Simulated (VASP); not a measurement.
Output of a VASP run:

OSZICAR:
```
       N       E                     dE             d eps       ncg     rms          rms(c)
DAV:   1     0.136781958090E+03    0.13678E+03   -0.92850E+03   320   0.840E+02
DAV:   2    -0.173382872273E+02   -0.15412E+03   -0.14992E+03   472   0.175E+02
DAV:   3    -0.277997347076E+02   -0.10461E+02   -0.10413E+02   380   0.543E+01
DAV:   4    -0.279936340050E+02   -0.19390E+00   -0.19349E+00   424   0.805E+00
DAV:   5    -0.279971336864E+02   -0.34997E-02   -0.34990E-02   384   0.108E+00    0.987E+00
DAV:   6    -0.276066638417E+02    0.39047E+00   -0.49211E-01   384   0.326E+00    0.573E+00
DAV:   7    -0.275114982600E+02    0.95166E-01   -0.49914E-01   328   0.337E+00    0.896E-01
DAV:   8    -0.275128123297E+02   -0.13141E-02   -0.39758E-02   384   0.108E+00    0.346E-01
DAV:   9    -0.275133481289E+02   -0.53580E-03   -0.14493E-03   380   0.234E-01    0.152E-01
DAV:  10    -0.275134623780E+02   -0.11425E-03   -0.21805E-04   392   0.817E-02    0.609E-02
DAV:  11    -0.275135274873E+02   -0.65109E-04   -0.85044E-05   356   0.581E-02    0.198E-02
DAV:  12    -0.275135319815E+02   -0.44942E-05   -0.90627E-06   416   0.163E-02    0.118E-02
DAV:  13    -0.275135320739E+02   -0.92389E-07   -0.19155E-06   248   0.791E-03
   1 F= -.27513532E+02 E0= -.27513532E+02  d E =-.217662E-11
```

### OUTCAR
```
------------------------ aborting loop because EDIFF is reached ----------------------------------------
  FORCE on cell =-STRESS in cart. coord.  units (eV):
  Direction    XX          YY          ZZ          XY          YZ          ZX
  --------------------------------------------------------------------------------------
  Total        1.6607631      1.7540914      2.0296800      0.0000000      0.0000000      0.0000000
  in kB       14.2006572     14.9986777     17.3551481      0.0000000      0.0000000      0.0000000
  external PRESSURE =      15.5181610 kB  Pullay stress =       0.0000000 kB
  volume of cell :      187.37
      direct lattice vectors                 reciprocal lattice vectors
    -3.351620000  4.742615000  2.946980000     0.000000000  0.105427069  0.169665217
     3.351620000 -4.742615000  2.946980000     0.149181590  0.000000000  0.169665217
     3.351620000  4.742615000 -2.946980000     0.149181590  0.105427069  0.000000000
  FREE ENERGIE OF THE ION-ELECTRON SYSTEM (eV)
  ---------------------------------------------------
  free  energy   TOTEN  =       -27.5135320739 eV

  energy  without entropy=      -27.5135320739  energy(sigma->0) =      -27.51353207
```
(Selected blocks of OUTCAR.)

### POSCAR
```
SiSe2
1
   -3.3516200000     4.7426150000     2.9469800000
    3.3516200000    -4.7426150000     2.9469800000
    3.3516200000     4.7426150000    -2.9469800000
Si Se
2 4
Direct
  0.7500000000   0.7500000000   0.0000000000
  0.2500000000   0.2500000000   0.0000000000
  0.3736400000   0.6892700000   0.0629100000
  0.6263600000   0.3107300000   0.9370900000
  0.1263600000   0.1892700000   0.3156300000
  0.8736400000   0.8107300000   0.6843700000
```

Task: Reconstruct the remaining input files.

Result: One answer among several that fit: the input of the run itself, PBE GGA, plane waves, VASP's PBE PAW potentials (set 64).

### KPOINTS
```
Automatic mesh
0
Gamma
3 3 3
0 0 0
```

**INCAR**
```
ALGO=Normal
EDIFF=1E-6
ENCUT=300
GGA=PE
ISIF=2
ISMEAR=-1
LASPH=T
LCHARG=F
LMAXMIX=4
LREAL=F
LWAVE=F
NELM=100
PREC=Accurate
SIGMA=0.02
SYSTEM=SiSe2
```

POTCAR, in this order: Si Se (PBE.64 set). Program: vasp_std.

The structure comes from a computed database's SiSe2 entry; how it stands against other phases isn't given here. The cell was not relaxed at this level. The k-mesh is coarse (spacing up to 0.47 per Å, 2π included), so the numbers may not be converged in it.
